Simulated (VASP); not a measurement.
```xyz
4
Lattice="3.8782 0.0000 0.0000 -1.9391 3.3587 0.0000 0.0000 0.0000 6.3885" Properties=species:S:1:pos:R:3 pbc="T T T"
Ga     1.9391     1.1196     3.1944
Ga     0.0000     2.2391     0.0002
P      1.9391     1.1196     5.5833
P      0.0000     2.2391     2.3891
```

These are PBE GGA, VASP's PBE PAW potentials (set 64) (plane waves; VASP) values and carry that method's errors. Numerical set-up: 400 eV cut-off, 6×6×4 Γ-centred mesh, Gaussian smearing of 0.050 eV, potentials Ga_d P.

Task: Predict the energy per atom (σ→0).

Result: 
```yaml
energy per atom (σ→0): -4.550 eV/atom
```

Total energies compare only between runs with the same potentials, cut-off and functional.

The structure comes from a computed database's GaP entry (P6_3mc); how it stands against other phases isn't given here. It was relaxed first.
